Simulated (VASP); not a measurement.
# LaAgSO (P1) in VASP: a series of runs

Runs on LaAgSO. Level: PBE. Tasks: single point.

Program: VASP 6.6.1. These are calculated values, not measurements. Logs are shortened: lines on timing, memory, paths and dates and some standing lists are left out, and cuts for length are marked.

**1. The cell of the first run**

The typed cell holds 8 atoms: a = 4.255 Å, b = 3.996 Å, c = 9.168 Å, α = 86.40°, β = 86.62°, γ = 91.33°.

**2. Single point, PBE**

Contents of INCAR:

```
PREC = Accurate
ENCUT = 520
EDIFF = 1E-6
ISMEAR = 1
SIGMA = 0.15
LREAL = F
LASPH = T
NELM = 200
ALGO = Normal
ISIF = 2
LWAVE = F
LCHARG = F
GGA = PE
NBANDS = 44
GGA_COMPAT = F
LMAXMIX = 6
```

Contents of KPOINTS:

```
regular mesh
0
Gamma
  4 4 2
```

Contents of POSCAR:

```
LaAgSO
1.0
    4.2529990000     -0.0497640000      0.1241370000
   -0.0497640000      3.9935220000      0.1280060000
    0.2766310000      0.2852500000      9.1592310000
La S O Ag
2 2 2 2
Direct
    0.2094981760      0.2940817181      0.1287279795
    0.7602842045      0.7318594651      0.8524904762
    0.2544185212      0.2769589227      0.6877207098
    0.8188328345      0.7618585023      0.3087141365
    0.7518162965      0.2534193440      0.9970364962
    0.2451895337      0.7844114983      0.9745242290
    0.7408464448      0.2439965096      0.4897320013
    0.2615232734      0.7838103309      0.5186595753
```

Potentials or basis: VASP PAW PBE potentials, release 64 (La, S, O, Ag).

The run is started by

```sh
$ cat potpaw_PBE.64/La/POTCAR potpaw_PBE.64/S/POTCAR potpaw_PBE.64/O/POTCAR potpaw_PBE.64/Ag/POTCAR > POTCAR
$ mpirun -np 1 vasp_std > vasp.out
```

OUTCAR:

```text
PREC = Accurate
   ENCUT = 520
   EDIFF = 1E-6
   ISMEAR = 1
   LREAL = F
   LASPH = T
   NELM = 200
   ISIF = 2
   GGA = PE

 ion  position               nearest neighbor table
   1  0.209  0.294  0.129-   6 2.34   5 2.36   6 2.55   5 2.55   4 3.01   4 3.03   2 3.65   2 3.68

   2  0.760  0.732  0.852-   5 2.26   6 2.42   6 2.42   5 2.54   3 3.19   3 3.23   8 3.62   1 3.65
                             1 3.68
   3  0.254  0.277  0.688-   8 2.47   8 2.58   7 2.68   7 2.93   2 3.19   2 3.23
   4  0.819  0.762  0.309-   7 2.57   7 2.63   8 2.78   8 2.97   1 3.01   1 3.03
   5  0.752  0.253  0.997-   2 2.26   1 2.36   2 2.54   1 2.55
   6  0.245  0.784  0.975-   1 2.34   2 2.42   2 2.42   1 2.55
   7  0.741  0.244  0.490-   4 2.57   4 2.63   3 2.68   8 2.70   8 2.93   3 2.93   8 3.02   8 3.09

   8  0.262  0.784  0.519-   3 2.47   3 2.58   7 2.70   4 2.78   7 2.93   4 2.97   7 3.02   7 3.09
                             2 3.62

  LATTYP: Found a triclinic cell.
 ALAT       =     9.7683591213
 B/A-ratio  =     0.4090638792
 C/A-ratio  =     0.4356004148
 COS(alpha) =     0.0232013308
 COS(beta)  =     0.0648089034
 COS(gamma) =     0.3501954981

  Lattice vectors:

 A1 = (   0.3263950000,  -3.7082720000,   9.0312250000)
 A2 = (   0.0497640000,  -3.9935220000,  -0.1280060000)
 A3 = (   4.2529990000,  -0.0497640000,   0.1241370000)

Analysis of symmetry for initial positions (statically):
=====================================================================
 Subroutine PRICEL returns:
 Original cell was already a primitive cell.

 Routine SETGRP: Setting up the symmetry group for a
 triclinic supercell.

 Subroutine GETGRP returns: Found  1 space group operations
 (whereof  1 operations were pure point group operations)
 out of a pool of  2 trial point group operations.

The static configuration has the point symmetry C_1 .

Analysis of symmetry for dynamics (positions and initial velocities):
=====================================================================
 Subroutine PRICEL returns:
 Original cell was already a primitive cell.

 Routine SETGRP: Setting up the symmetry group for a
 triclinic supercell.

 Subroutine GETGRP returns: Found  1 space group operations
 (whereof  1 operations were pure point group operations)
 out of a pool of  2 trial point group operations.

The dynamic configuration has the point symmetry C_1 .

 Subroutine INISYM returns: Found  1 space group operations
 (whereof  1 operations are pure point group operations),
[... 101 lines left out ...]
   ENCUT  =  520.0 eV  38.22 Ry    6.18 a.u.   7.91  7.43 17.05*2*pi/ulx,y,z
   NELM   =    200;   NELMIN=  2; NELMDL= -5     # of ELM steps
   EDIFF  = 0.1E-05   stopping-criterion for ELM
   LREAL  =      F    real-space projection
[... 7 lines left out ...]
   TEBEG  =    0.0;   TEEND  =   0.0 temperature during run
   PSTRESS=    0.0 pullay stress
   NELECT =      68.0000    total number of electrons
   NUPDOWN=      -1.0000    fix difference up-down
   EMIN   =  10.00;   EMAX   =-10.00  energy-range for DOS
   EFERMI =   0.00;   METHOD = LEGACY
   ISMEAR =     1;   SIGMA  =   0.15  broadening in eV -4-tet -1-fermi 0-gaus
   EFERMI_NEDOS =   21; number of points for ismear=-14 and -15
   IALGO  =     38    algorithm
   IMIX   =      4    mixing-type and parameters
     AMIX     =   0.40;   BMIX     =  1.00
     AMIX_MAG =   1.60;   BMIX_MAG =  1.00
  volume/ion in A,a.u.               =      19.41       130.96
  Fermi-wavevector in a.u.,A,eV,Ry     =   1.243286  2.349471 21.031354  1.545761
  Thomas-Fermi vector in A             =   2.377604
   LORBIT       =      0    0 simple, 1 ext, 2 COOP (PROOUT), +10 PAW based schemes
   GGA     = PE    functional components
   LHFCALC =     F    Hartree Fock is set to
   AEXX    =    0.0000 exact exchange contribution
   IVDW    =     0    specifies the selected vdW correction
   LEPSILON=     F    determine dielectric tensor
   LRPA    =     F    only Hartree local field effects (RPA)
 non-spin polarized calculation
 Methfessel and Paxton  Order N= 1 SIGMA  =   0.15
  energy-cutoff  :      520.00
  volume of cell :      155.25
 maximum number of plane-waves:      4206
   NGX = 15   NGY = 15   NGZ = 33

 number of electron      67.9999991 magnetization

 Free energy of the ion-electron system (eV)
  ---------------------------------------------------
  ext. energy  EPLUGINS =         0.00000000
  ---------------------------------------------------
  free energy    TOTEN  =       -48.80493713 eV

  energy without entropy =      -48.80587045  energy(sigma->0) =      -48.80524823

 E-fermi :   6.5845     XC(G=0): -10.3935

 val. band max:        6.4854297720   @ k =   0.0000   0.0000   0.0000
 cond. band min:       7.7688890611   @ k =   0.0000   0.0000   0.0000
 fundamental gap:      1.2834592891
 Fermi energy:         6.5845128580

 k-point     1 :       0.0000    0.0000    0.0000
  band No.  band energies     occupation
      1     -24.9708      2.00000
      2     -24.7220      2.00000
      3     -11.7184      2.00000
      4     -10.5326      2.00000
      5      -8.8130      2.00000
      6      -8.6242      2.00000
[... 929 lines left out ...]
     43      10.1505      0.00000
     44      10.2268      0.00000

------------------------ aborting loop because EDIFF is reached ----------------------------------------

  FORCE on cell =-STRESS in cart. coord.  units (eV):
  Direction    XX          YY          ZZ          XY          YZ          ZX
  --------------------------------------------------------------------------------------
  -------------------------------------------------------------------------------------
  Total       -2.9268008      2.7262479     -0.0712456      1.1047735     -4.0780508     -0.7878655
  in kB      -30.2053474     28.1355896     -0.7352733     11.4015510    -42.0865479     -8.1309770
  external PRESSURE =      -0.9350104 kB  Pullay stress =       0.0000000 kB

 VOLUME and BASIS-vectors are now :
 -----------------------------------------------------------------------------
  energy-cutoff  :      520.00
  volume of cell :      155.25
      direct lattice vectors                 reciprocal lattice vectors
     4.252999000 -0.049764000  0.124137000     0.235375595  0.003164081 -0.007207454
    -0.049764000  3.993522000  0.128006000     0.003164079  0.250698284 -0.007903171
     0.276631000  0.285250000  9.159231000    -0.003234315 -0.003546549  0.109387607

 POSITION                                       TOTAL-FORCE (eV/Angst)
 -----------------------------------------------------------------------------------
      0.91197      1.20072      1.24270         0.376210     -0.746109     -0.785589
      3.43289      3.12803      7.99622        -0.044075      1.091249      0.180238
      1.25850      1.28955      6.36603         0.202210     -0.272438      0.066347
      3.52998      3.08981      3.02675        -0.168513      0.122046      0.078804
      3.46067      1.25903      9.25786        -0.256174      0.320477      0.238133
      1.27334      3.39835      9.05674         0.039384     -0.648974      0.668050
      3.27415      1.07723      4.60877         0.265035      0.302007     -0.014436
      1.21673      3.26510      4.88332        -0.414077     -0.168259     -0.431547
 -----------------------------------------------------------------------------------
    total drift:                               -0.001122      0.000061     -0.000483

  FREE ENERGIE OF THE ION-ELECTRON SYSTEM (eV)
  ---------------------------------------------------
  free  energy   TOTEN  =       -48.8049371285 eV

  energy  without entropy=      -48.8058704454  energy(sigma->0) =      -48.80524823
```

OSZICAR:

```text
N       E                     dE             d eps       ncg     rms          rms(c)
DAV:   1     0.774609413607E+03    0.77461E+03   -0.27147E+04  1760   0.219E+03
DAV:   2     0.151959417595E+03   -0.62265E+03   -0.57608E+03  2036   0.426E+02
DAV:   3    -0.215060040846E+02   -0.17347E+03   -0.16439E+03  2412   0.209E+02
DAV:   4    -0.526089812775E+02   -0.31103E+02   -0.29285E+02  3156   0.876E+01
DAV:   5    -0.561004476272E+02   -0.34915E+01   -0.34667E+01  3160   0.275E+01    0.169E+01
DAV:   6    -0.487300394588E+02    0.73704E+01   -0.58231E+01  3112   0.399E+01    0.122E+01
DAV:   7    -0.488846548753E+02   -0.15462E+00   -0.70293E+00  3056   0.171E+01    0.682E+00
DAV:   8    -0.488350087006E+02    0.49646E-01   -0.13715E+00  2952   0.667E+00    0.178E+00
DAV:   9    -0.487972051025E+02    0.37804E-01   -0.35626E-01  3112   0.425E+00    0.441E-01
DAV:  10    -0.488032187883E+02   -0.60137E-02   -0.57369E-02  2448   0.127E+00    0.325E-01
DAV:  11    -0.488047129610E+02   -0.14942E-02   -0.17373E-02  3304   0.769E-01    0.170E-01
DAV:  12    -0.488048592848E+02   -0.14632E-03   -0.24530E-03  2856   0.294E-01    0.805E-02
DAV:  13    -0.488049548948E+02   -0.95610E-04   -0.20386E-03  3096   0.205E-01    0.491E-02
DAV:  14    -0.488049364453E+02    0.18449E-04   -0.21990E-04  2912   0.946E-02    0.240E-02
DAV:  15    -0.488049356666E+02    0.77875E-06   -0.93669E-05  3048   0.479E-02    0.734E-03
DAV:  16    -0.488049374056E+02   -0.17391E-05   -0.10577E-05  2840   0.201E-02    0.412E-03
DAV:  17    -0.488049371285E+02    0.27712E-06   -0.95191E-07  1656   0.942E-03
   1 F= -.48804937E+02 E0= -.48805248E+02  d E =0.933317E-03
```

It took 3.2 min on 1 thread of Intel Xeon (Emerald Rapids), shared host; peak memory 0.34 GiB.

What came out:

```
Free energy            : -48.8049 eV
Pressure               : -0.1 GPa
Largest force          : 1.147 eV/Å
Band gap on the k mesh : 1.28 eV
```

Forces on the atoms (eV/Å):
```
La   0.376 -0.746 -0.786
La  -0.044  1.091  0.180
S    0.202 -0.272  0.066
S   -0.169  0.122  0.079
O   -0.256  0.320  0.238
O    0.039 -0.649  0.668
Ag   0.265  0.302 -0.014
Ag  -0.414 -0.168 -0.432
```

Stress tensor (GPa, compression positive):
```
-3.02  1.14 -0.81
 1.14  2.81 -4.21
-0.81 -4.21 -0.07
```

Caveat: the stress differs along the axes, from -3 to 3 GPa; spin-orbit coupling is left out, which moves the levels of the heavy elements; forces of over 1 eV/Å act on the atoms, so gaps and moduli don't describe the material at rest. A k mesh can miss the band edges.

**3. Single point, PBE**

This run uses another cell than the first one, of 19.65 Å³/atom.

Contents of INCAR:

```
SYSTEM = LaAgSO
  PREC = Accurate
  ENCUT = 520
  EDIFF = 1E-6
  ISMEAR = 1
  SIGMA = 0.15
  LREAL = .FALSE.
  LASPH = .TRUE.
  NELM = 200
  ALGO = Normal
  ISIF = 2
  LWAVE = .FALSE.
  LCHARG = .FALSE.
  GGA = PE
  NBANDS = 44
  GGA_COMPAT = .FALSE.
  LMAXMIX = 6
```

Contents of KPOINTS:

```
Automatic mesh
0
G
  4 4 2
  0 0 0
```

Contents of POSCAR:

```
LaAgSO
1.0
    4.2705270000     -0.0499700000      0.1246490000
   -0.0499700000      4.0099810000      0.1285330000
    0.2777710000      0.2864260000      9.1969800000
La S O Ag
2 2 2 2
Direct
    0.2084978753      0.2987221856      0.1307924220
    0.7562932399      0.7339165825      0.8509891621
    0.2494329557      0.2852563908      0.6884307209
    0.8210153036      0.7539682433      0.3042210012
    0.7494594724      0.2500987186      0.9938601245
    0.2731665328      0.7659160533      0.9784562516
    0.7412886007      0.2405044591      0.4890648188
    0.2619241560      0.7855468311      0.5193400143
```

Potentials or basis: VASP PAW PBE potentials, release 64 (La, S, O, Ag).

The run is started by

```sh
$ cat potpaw_PBE.64/La/POTCAR potpaw_PBE.64/S/POTCAR potpaw_PBE.64/O/POTCAR potpaw_PBE.64/Ag/POTCAR > POTCAR
$ mpirun -np 1 vasp_std > vasp.out
```

Wall time 2.9 min (1 thread of Intel Xeon (Emerald Rapids), shared host); peak memory 0.35 GiB.

It converged, with:

| Item | Value |
| --- | --- |
| Free energy | -48.7203 eV |
| Pressure | -1.0 GPa |
| Largest force | 1.503 eV/Å |
| Band gap on the k mesh | 1.30 eV |

Forces on the atoms (eV/Å):
```
La   0.561 -0.923 -1.046
La   0.131  0.835  0.576
S    0.260 -0.469 -0.078
S   -0.258  0.197  0.380
O    0.172  0.364  0.257
O   -0.714 -0.227  0.411
Ag   0.262  0.329 -0.055
Ag  -0.415 -0.107 -0.446
```

Stress tensor (GPa, compression positive):
```
-3.79  1.05 -0.92
 1.05  1.93 -4.11
-0.92 -4.11 -1.21
```

Levels at points of the mesh, in eV from the valence-band top:
| k point | band 30 | band 31 | band 32 | band 33 | band 34 | band 35 | band 36 | band 37 | band 38 | band 39 |
| --- | --- | --- | --- | --- | --- | --- | --- | --- | --- | --- |
| (0.00, 0.00, 0.00) | -1.54 | -1.07 | -0.69 | -0.44 | 0.00 | 1.30 | 2.76 | 3.04 | 3.08 | 3.54 |
| (0.50, 0.00, 0.00) | -1.96 | -1.02 | -0.82 | -0.65 | -0.40 | 2.03 | 2.37 | 3.24 | 3.31 | 3.62 |
| (0.00, 0.50, 0.00) | -1.83 | -1.20 | -0.94 | -0.90 | -0.56 | 2.16 | 2.72 | 3.11 | 3.35 | 3.50 |
| (0.50, 0.50, 0.00) | -1.73 | -1.66 | -1.53 | -1.39 | -1.30 | 2.67 | 2.94 | 3.48 | 3.55 | 3.64 |
| (0.00, 0.00, 0.50) | -1.40 | -1.15 | -0.82 | -0.54 | -0.18 | 1.75 | 2.62 | 2.96 | 3.19 | 3.54 |
| (0.50, 0.00, 0.50) | -1.88 | -0.97 | -0.73 | -0.57 | -0.37 | 2.13 | 2.36 | 3.23 | 3.35 | 3.59 |
| (0.00, 0.50, 0.50) | -1.64 | -1.21 | -0.97 | -0.89 | -0.62 | 2.19 | 2.81 | 3.16 | 3.29 | 3.47 |
| (0.50, 0.50, 0.50) | -1.70 | -1.50 | -1.48 | -1.35 | -1.24 | 2.74 | 3.00 | 3.52 | 3.56 | 3.59 |

Caveat: the stress differs along the axes, from -4 to 2 GPa; spin-orbit coupling is left out, which moves the levels of the heavy elements; forces of over 1 eV/Å act on the atoms, so gaps and moduli don't describe the material at rest. A k mesh can miss the band edges.

[end of part 1 of 2]
